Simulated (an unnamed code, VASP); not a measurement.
# Cross-check of Te2W between VASP and the unnamed code, part 2 of 2

One calculation is typed for both programs; each brings its own data sets. How far apart do they land? The cell is taken from a series of runs on this material, whose earlier steps may have relaxed, scaled, displaced or heated it; both programs get it as it stands.

VASP 6.6.1 and the unnamed code.

So far: The structure; VASP: zone-centre phonons, LDA.

### 3. The unnamed code: zone-centre phonons, LDA

Level of this step: the unnamed code beside VASP: Kohn-Sham DFT, plane waves, LDA (unnamed code).

The unnamed code runs on its PAW soft_1 files.

The same cell, functional (in two slightly different forms), mesh and smearing now go to the unnamed code, which takes its cutoff from its data sets.

input.yaml

```yaml
crystal:
  lattice:
    - [3.5168174321, 0.0, 0.0]
    - [-1.758408716, 2.9569448899, 0.0]
    - [0.0, 0.0, 30.424]
  atoms:
    - { symbol: W, position: [0.0, 0.0, 0.328687878] }
    - { symbol: Te, position: [0.336662406, 0.6733248119, 0.388883203] }
    - { symbol: Te, position: [0.663337594, 0.3266751881, 0.268492553] }
  periodic: [true, true, false]
kpoints:
  mp_grid: { grid: [15, 15, 1] }
hamiltonian:
  xc: lda
  pseudopotentials: { kind: paw, paw: { folder: soft_1 }, xc_functional: pbe }
scf:
  occupations: { method: methfessel_paxton, width: 0.2 }
output:
  eigenvalues: true
phonons:
  method: dfpt
```

Started as:

```bash
dft run input.yaml --threads 4 --pin off --max-ram 16384MiB --backend cpu --events-out ev --progress --plain --runs-dir out
```

Numbers of over 12 decimals in the logs are rounded to 6 here.

What it wrote:

```text
Warning: crystal.symmetry: narrowed to the stabiliser of the run's FFT grids — unitary ops 4 → 2. A phonons.method: dfpt run fills in the rows of the dynamical matrix that it does not solve by its symmetry operations, which is exact only for operations that map its FFT grids onto themselves: filled in by any other, the frequencies could depend on the order in which like atoms are typed, or, by more than the grids' own error, on where the crystal sits among the grids' points. Excluded: 2 operations. The run can therefore solve more perturbations, solve them on more k-points, or both, and cost more. [rest of the remark cut]
Engine: dft, aarch64-unknown-linux-gnu
Pseudopotentials: kind: paw
Pseudopotential: W, paw, valence charge 14, recommended cutoff 420 eV (normal), soft_1/W.paw
Pseudopotential: Te, paw, valence charge 16, recommended cutoff 420 eV (normal), soft_1/Te.paw
Functional definition: SPW92
  exchange = slater_x
  correlation = pw_c
Crystal: 3 atoms, lattice volume = 316.380 Å³
Basis set: ecut = 420 eV, 6157 PW (Γ), exchange–correlation on 48×48×432 points (8 copies of the dense FFT grid, shifted against one another)
Bands: 28, of which v1, the nominal top of the filled ones, is band 23 counted from 1 (22 counted from 0)
Symmetry: 4 space group operations
k-points: 64 of 225 (irreducible under 2 space group operations, time reversal used)
Non-local potential: W, projectors of the file, l = 0: 3, l = 1: 2, l = 2: 2, l = 3: 1
Non-local potential: Te, projectors of the file, l = 0: 2, l = 1: 2, l = 2: 2, l = 3: 1
PAW form: soft (Blöchl's): semilocal exchange-correlation on the pseudo side does not see the compensation charge
PAW frozen core: W, regenerated for the run's functional, and the local potential with it (the file was generated under x = pbe(κ = 0.804, μ = 0.219515), c = pbe(β = 0.066725))
PAW frozen core: Te, regenerated for the run's functional, and the local potential with it (the file was generated under x = pbe(κ = 0.804, μ = 0.219515), c = pbe(β = 0.066725))
PAW one-centre angular grid: W, 590 points (default); XC on 64 Gauss nodes
PAW one-centre angular grid: Te, 590 points (default); XC on 64 Gauss nodes
Initial density: superposition of atomic densities (neutral atoms: chi_scale 0, normalization atom)
Initial wavefunctions: pseudopotential atomic-orbital guess
Functional: x = slater, c = lda
SCF iter   1: F=—  HF=-23785.332939 eV  |F-HF|=—  |Δ(HF+E_count)|=         —  Δρ=1.46e-2  dr2=3.23e0  ethr=3.10e-3  ⟨swp⟩=15.7  Hψ=14053  notcnv=0
preconditioner: auto → LDOS  [metal: Δε(μ)=0.034 eV  Ē_g=7.749 eV  σ=0.200 eV  W_gap=0.14  n_scr=18 (ndim 8)  ℏωp=8.9 eV  f_vac=0.737  D(μ)=0.70/eV (n_scr^D=6)  β→1.0]
SCF iter   2: F=—  HF=-23785.885972 eV  |F-HF|=—  |Δ(HF+E_count)|=   5.53e-1  S|Δr|=    0.00e0  Δρ=2.05e-2  dr2=8.77e0  ethr=3.10e-3  ⟨swp⟩=5.6  Hψ=5342  notcnv=0  defer=3  recentre
SCF iter   3: F=—  HF=-23784.830360 eV  |F-HF|=—  |Δ(HF+E_count)|=    1.06e0  S|Δr|=    0.00e0  Δρ=4.75e-3  dr2=3.29e-1  ethr=3.10e-3  ⟨swp⟩=5.1  Hψ=5580  notcnv=0  defer=2
SCF iter   4: F=—  HF=-23784.781980 eV  |F-HF|=—  |Δ(HF+E_count)|=   4.84e-2  S|Δr|=    0.00e0  Δρ=6.14e-4  dr2=1.13e-3  ethr=7.16e-4  ⟨swp⟩=2.7  Hψ=3164  notcnv=0  defer=4
SCF iter   5: F=—  HF=-23784.781302 eV  |F-HF|=—  |Δ(HF+E_count)|=   6.77e-4  S|Δr|=    0.00e0  Δρ=1.56e-4  dr2=5.61e-5  ethr=2.46e-6  ⟨swp⟩=4.5  Hψ=4874  notcnv=0  defer=4
SCF iter   6: F=—  HF=-23784.781293 eV  |F-HF|=—  |Δ(HF+E_count)|=   9.43e-6  S|Δr|=    0.00e0  Δρ=4.02e-5  dr2=2.73e-6  ethr=1.22e-7  ⟨swp⟩=3.6  Hψ=4235  notcnv=0  defer=4
SCF iter   7: F=—  HF=-23784.781378 eV  |F-HF|=—  |Δ(HF+E_count)|=   8.51e-5  S|Δr|=    0.00e0  Δρ=1.17e-5  dr2=6.41e-7  ethr=5.93e-9  ⟨swp⟩=3.8  Hψ=4228  notcnv=0  defer=4
SCF iter   8: F=—  HF=-23784.781378 eV  |F-HF|=—  |Δ(HF+E_count)|=   3.26e-8  S|Δr|=    0.00e0  Δρ=1.78e-6  dr2=8.66e-9  ethr=1.39e-9  ⟨swp⟩=4.0  Hψ=4372  notcnv=0  defer=4
SCF iter   9: F=—  HF=-23784.781378 eV  |F-HF|=—  |Δ(HF+E_count)|=   3.91e-8  S|Δr|=    0.00e0  Δρ=5.72e-7  dr2=9.16e-10  ethr=1.88e-11  ⟨swp⟩=3.7  Hψ=4459  notcnv=0  defer=4
SCF iter  10: F=—  HF=-23784.781378 eV  |F-HF|=—  |Δ(HF+E_count)|=   5.34e-9  S|Δr|=    0.00e0  Δρ=1.23e-7  dr2=1.14e-10  ethr=1.99e-12  ⟨swp⟩=3.7  Hψ=3930  notcnv=0  defer=4
SCF iter  11: F=-23784.781378 eV  HF=-23784.781378 eV  |F-HF|=1.24e-10  |Δ(HF+E_count)|=   1.18e-9  S|Δr|=    0.00e0  Δρ=2.18e-8  dr2=1.66e-12  ethr=1.00e-12  ⟨swp⟩=16.9  Hψ=16955  notcnv=0
SCF 1 converged in 11 iterations: F = -23784.781378 eV  dr2 = 1.66e-12
  greatest PAW one-centre occupation: 0.999 electrons in one spin orbital (limit 2), on the W atom at site 0 (counted from 0), in its partial waves of l = 0
DFPT response loops at Γ: preconditioner auto → none (partly filled bands, converged f_vac=0.742); β = 0.50; Broyden in place of MSR1
SCF converged after 11 iterations
Stability not checked: this state was not tested for a lower state beside it, because cold or Methfessel-Paxton smearing, or corrected tetrahedra, fill the levels in a way that the test cannot read (fill_not_monotonic; see scf.lower_state_search)
Free energy (F): -23784.781378 eV
Harris-Foulkes:  -23784.781378 eV  (|F-HF|=1.24e-10)
Internal energy: -23784.783698 eV  (E = F + TS)
E sigma→0 (E₀):  -23784.781958 eV
Entropy (-TS):   0.002319 eV (0.773 meV/atom)
Fermi energy:    -4.233422 eV
--- Per-component energies (eV) ---
  E_band       = -1417.591145
  E_kinetic    = 772.476431
  E_local      = -109516.119383  (includes V_loc(G=0)·N_el)
  E_nonlocal   = 125.163959
  E_hartree    = 54302.608037
  E_xc         = -510.227844
  E_vxc        = -437.246731  (∫ρ·V_xc dr)
  E_paw        = -17363.963076  (= ΣΔE_a)
  E_vpaw       = -967.081690  (= ΣTr[D̂ρ^β])
  E_aug_tail   = 0.000289  (compensation charges beyond the density's cutoff)
  E_ewald      = 48403.637354
  E_core_change = 1.640534  (= ΣΔE_core)
  E_smearing   = 0.002319  (= −TS)
  E_closure    = 0.000000  (closes the sum)
  Σ components = -23784.781378   (vs F -23784.781378, Δ=0.00e0)
--- Band table (eV; the first three rows and the last of 64) ---
  k-point 0: bands = [... 19 lower, -6.8913, -5.6933, -5.1267, -4.8741, -3.1200, -2.8387, -0.8992 (-0.9001°), -0.5436, ... 1 higher]
  k-point 1: bands = [... 19 lower, -6.6938, -5.7072, -5.2563, -5.0204, -3.1512, -3.0547, -0.8547, -0.7312, ... 1 higher]
  k-point 2: bands = [... 19 lower, -6.5617, -5.9469, -5.5263, -5.3472, -3.5992, -2.9748, -1.6321 (-1.6321°), -0.8220, ... 1 higher]
  k-point 63: bands = [... 19 lower, -8.0948, -7.9175, -6.9748, -4.5072, -4.0659, -3.0203, -2.7071, -0.8676, ... 1 higher]
  ° read free of the cell's end (the report's vacuum.weakly_bound_levels)
--- Phonons (Γ-DFPT): 9 representative perturbations + reference, on 64 of 225 k-points (Σ response iterations 35) ---
  ASR residual: 4.655e-5 → 0.000e0 eV/Å²; symmetrization residual: 2.951e-5 eV/Å²
  The last average, over the group as it would stand without the narrowing to the FFT grids, took up to 4.708e-6 eV/Å² of the zone centre's force constants
  ASR residual per site (eV/Å²): 4.65e-5 1.73e-5 1.97e-5
  Γ frequencies (cm⁻¹): 0.00 0.00 0.00 118.16 119.48 147.90 154.35 167.92 218.34
  non-analytic LO–TO correction: not included (Born effective charges unavailable; polar crystals: no LO–TO splitting at Γ)
```

Elapsed: 2.1 min, on 4 threads of Arm Neoverse V2, shared host; peak memory 1.9 GiB.

In the SCF lines HF is the Harris–Foulkes energy and dr2 the Hartree energy of the density residual, in eV; the loop may stop once dr2 is under the threshold and the program's other checks hold. Hψ counts applications of the Hamiltonian.

### 4. Differences

Known differences besides the potentials themselves: the unnamed code cuts the interaction across the vacuum, VASP repeats the sheet without a dipole correction; the data sets hold 46 valence electrons in the unnamed code (on its PAW soft_1 files) and 18 in VASP; the cutoff is 420 eV in the unnamed code and 600 eV in VASP; VASP's log shows a relativistic correction to its local exchange, the unnamed code's none. Total energies have different zeros and are not compared.

Compared:

| quantity | unnamed code | VASP | difference |
| --- | --- | --- | --- |
| optical mode 1 (cm⁻¹) | 118.2 | 118.0 | +0.12 % |
| optical mode 2 (cm⁻¹) | 119.5 | 119.3 | +0.13 % |
| optical mode 3 (cm⁻¹) | 147.9 | 146.9 | +0.66 % |
| optical mode 4 (cm⁻¹) | 154.3 | 153.4 | +0.61 % |
| optical mode 5 (cm⁻¹) | 167.9 | 169.1 | -0.72 % |
| optical mode 6 (cm⁻¹) | 218.3 | 217.7 | +0.30 % |

Modes are paired by rising frequency, not by their patterns, so a pair may set unlike modes beside each other; they are those without the splitting of longitudinal modes. Where the cell holds vacuum, a pressure given here is an average over it and none of the material.

### 5. Summary of results

| Property | Result |
| --- | --- |
| r.m.s. difference of the optical zone-centre modes, each program's sorted by frequency (zone-centre phonons, LDA) | 0.79 cm⁻¹ |
| difference in optical mode 5 (zone-centre phonons, LDA) | -0.7 % |

The r.m.s. difference of the optical zone-centre modes, each program's sorted by frequency is 0.79 cm⁻¹ (zone-centre phonons, LDA). The data sets hold unlike numbers of valence electrons (46 in the unnamed code and 18 in VASP), so part of the differences may come from the potentials. Among the rows given in per cent, the largest difference of the zone-centre phonons, LDA pair is in optical mode 5, -0.7 %. Such differences can come from data sets, numerical settings and the points named under the comparisons, not from the functional's error against experiment.

[Lines on the potential files, build, host, timing and source positions are cut from VASP's logs without a mark.]

[Logs are printed without paths, hosts, clocks, repeated set-up lines and the standing remarks that a program may print on its own settings, such as how far it seeks lower states.]

[Hosts, paths, dates, database ids (printed as entryN), source tags and the programs' standing remarks are cut or masked in the printed files.]

[VASP runs that did not converge can be left out without a line of their own.]
